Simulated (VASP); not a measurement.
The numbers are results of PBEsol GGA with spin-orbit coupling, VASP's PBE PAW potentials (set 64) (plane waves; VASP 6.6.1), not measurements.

A VASP calculation is set up with these files.

**KPOINTS**
```
kpoints
0
Gamma
  9 9 9
```

### POSCAR
```
InSb
1.0
  0.0000000000   3.2592916502   3.2592916502
  3.2592916502   0.0000000000   3.2592916502
  3.2592916502   3.2592916502   0.0000000000
Sb In
1 1
Cartesian
  1.6296458251   1.6296458251   1.6296458251
  0.0000000000   0.0000000000   0.0000000000
```

**KPOINTS_OPT**
```
k-points along high-symmetry lines
8
Line-mode
Reciprocal
  0.000000   0.000000   0.000000 ! GAMMA
 -0.500000  -0.500000   0.000000 ! X

 -0.500000  -0.500000   0.000000 ! X
 -0.375000  -0.375000   0.250000 ! U

 -0.375000   0.000000   0.375000 ! K
  0.000000   0.000000   0.000000 ! GAMMA

  0.000000   0.000000   0.000000 ! GAMMA
  0.000000   0.000000   0.500000 ! L

  0.000000   0.000000   0.500000 ! L
 -0.500000  -0.250000   0.250000 ! W

 -0.500000  -0.250000   0.250000 ! W
 -0.500000  -0.500000   0.000000 ! X
```

**INCAR**
```
# general
SYSTEM      =  InSb
PREC        =  Accurate
ENCUT       =  400   # plane-wave cut-off (eV)
LREAL       =  F   # projection in real space or not
LASPH       =  T   # aspherical one-centre terms

# electronic loop
EDIFF       =  1E-6
NELM        =  100
ALGO        =  Normal
LMAXMIX     =  4

# smearing
ISMEAR      =  0   # Gaussian
SIGMA       =  0.05

# functional
GGA         =  PS
GGA_COMPAT  =  F

# spin
MAGMOM      =  6*0
LSORBIT     =  T

# output
LWAVE       =  F
LCHARG      =  F
```

POTCAR, in this order: Sb In_d (PBE.64 set). Program: vasp_ncl.

The run wrote:

File OUTCAR:
```
 ion  position               nearest neighbor table
   1  0.250  0.250  0.250-   2 2.82   2 2.82   2 2.82   2 2.82
   2  0.000  0.000  0.000-   1 2.82   1 2.82   1 2.82   1 2.82
  LATTYP: Found a face centered cubic cell.
 ALAT       =     6.5185833004
 Subroutine PRICEL returns:
 Original cell was already a primitive cell.
 Subroutine GETGRP returns: Found 24 space group operations
The static configuration has the point symmetry T_d .
The dynamic configuration has the point symmetry T_d .
The overall configuration has the point symmetry T_d .
 Subroutine INISYM returns: Found 24 space group operations
 Subroutine IBZKPT returns following result:
 Found     55 irreducible k-points:

 Following reciprocal coordinates:
            Coordinates               Weight
  0.000000  0.000000  0.000000      1.000000
  0.111111  0.000000  0.000000      4.000000
 -0.111111  0.000000  0.000000      4.000000
  0.222222  0.000000  0.000000      4.000000
 -0.222222  0.000000  0.000000      4.000000
  0.333333  0.000000  0.000000      4.000000
 -0.333333  0.000000  0.000000      4.000000
  0.444444  0.000000  0.000000      4.000000
...
```

### OSZICAR
```
       N       E                     dE             d eps       ncg     rms          rms(c)
DAV:   1     0.132360739922E+03    0.13236E+03   -0.66987E+03  2860   0.116E+03
DAV:   2     0.366236456278E+01   -0.12870E+03   -0.12554E+03  2984   0.315E+02
DAV:   3    -0.752872244631E+01   -0.11191E+02   -0.11069E+02  3698   0.114E+02
DAV:   4    -0.792141342737E+01   -0.39269E+00   -0.39200E+00  3388   0.245E+01
DAV:   5    -0.794421438302E+01   -0.22801E-01   -0.22799E-01  4410   0.494E+00    0.430E+00
DAV:   6    -0.782281853447E+01    0.12140E+00   -0.19396E-01  3944   0.845E+00    0.241E+00
DAV:   7    -0.780165150747E+01    0.21167E-01   -0.78077E-02  4396   0.292E+00    0.132E+00
DAV:   8    -0.780045292600E+01    0.11986E-02   -0.34989E-03  3150   0.539E-01    0.523E-01
DAV:   9    -0.780034516168E+01    0.10776E-03   -0.28362E-03  3874   0.798E-01    0.150E-01
DAV:  10    -0.780050157926E+01   -0.15642E-03   -0.30454E-04  3614   0.284E-01    0.521E-02
DAV:  11    -0.780057012704E+01   -0.68548E-04   -0.83850E-05  3434   0.774E-02    0.221E-02
DAV:  12    -0.780057089533E+01   -0.76829E-06   -0.31791E-06  3122   0.189E-02
   1 F= -.78005709E+01 E0= -.78005322E+01  d E =-.773948E-04  mag=     0.0000    -0.0000    -0.0000
       N       E                     dE             ncg
```

File OUTCAR:
```
------------------------ aborting loop because EDIFF is reached ----------------------------------------
  FORCE on cell =-STRESS in cart. coord.  units (eV):
  Direction    XX          YY          ZZ          XY          YZ          ZX
  --------------------------------------------------------------------------------------
  Total        0.0138592      0.0138592      0.0138592     -0.0000000      0.0000000     -0.0000000
  in kB        0.3206630      0.3206630      0.3206630     -0.0000000      0.0000000     -0.0000000
  external PRESSURE =       0.3206630 kB  Pullay stress =       0.0000000 kB
  volume of cell :       69.25
      direct lattice vectors                 reciprocal lattice vectors
     0.000000000  3.259291650  3.259291650    -0.153407566  0.153407566  0.153407566
     3.259291650  0.000000000  3.259291650     0.153407566 -0.153407566  0.153407566
     3.259291650  3.259291650  0.000000000     0.153407566  0.153407566 -0.153407566
  FREE ENERGIE OF THE ION-ELECTRON SYSTEM (eV)
  ---------------------------------------------------
  free  energy   TOTEN  =        -7.8005708953 eV

  energy  without entropy=       -7.8004935005  energy(sigma->0) =       -7.80053220

 Ion:    1  E_soc:     -0.1310000

 Ion:    2  E_soc:     -0.0759860
```
(Selected blocks of OUTCAR.)

### OUTCAR
```
 val. band max:        5.0072659115   @ k =   0.0000   0.0000   0.0000

 cond. band min:       5.2285371394   @ k =  -0.4444   0.0000   0.0000


 Fermi energy:         5.0072660379

 k-point     1 :       0.0000    0.0000    0.0000
  band No.  band energies     occupation
      1     -10.2040      1.00000
      2     -10.2040      1.00000
      3     -10.2040      1.00000
      4     -10.2040      1.00000
      5      -9.3952      1.00000
      6      -9.3952      1.00000
      7      -9.3383      1.00000
      8      -9.3383      1.00000
      9      -9.3383      1.00000
     10      -9.3383      1.00000
     11      -5.8570      1.00000
     12      -5.8570      1.00000
     13       4.2868      1.00000
     14       4.2868      1.00000
     15       4.4123      1.00000
     16       4.4123      1.00000
     17       5.0073      0.50000
     18       5.0073      0.50000
     19       5.0073      0.50000
     20       5.0073      0.50000
     21       7.4260      0.00000
     22       7.4260      0.00000
     23       7.8346      0.00000
     24       7.8346      0.00000
     25       7.8346      0.00000
     26       7.8346      0.00000

 k-point     2 :       0.1111    0.0000    0.0000
  band No.  band energies     occupation
      1     -10.2055      1.00000
      2     -10.2047      1.00000
      3     -10.2047      1.00000
      4     -10.2017      1.00000
      5      -9.3953      1.00000
      6      -9.3953      1.00000
      7      -9.3409      1.00000
      8      -9.3409      1.00000
      9      -9.3387      1.00000
     10      -9.3341      1.00000
     11      -5.7472      1.00000
     12      -5.7472      1.00000
     13       3.0355      1.00000
     14       3.0355      1.00000
     15       4.3542      1.00000
     16       4.3542      1.00000
     17       4.8327      1.00000
     18       4.8385      1.00000
     19       5.5824      0.00000
     20       5.5824      0.00000
     21       7.7478      0.00000
     22       7.7478      0.00000
...
```

The structure comes from a measured InSb entry (F-43m) of the Crystallography Open Database, whose conditions weren't checked. It was relaxed first.

The band edges printed in OUTCAR don't bound a gap: the fourfold level at Γ lies at the Fermi energy and is half filled, so the conduction band starts there too. This run makes InSb a zero-gap semimetal, while real InSb is a narrow-gap semiconductor.
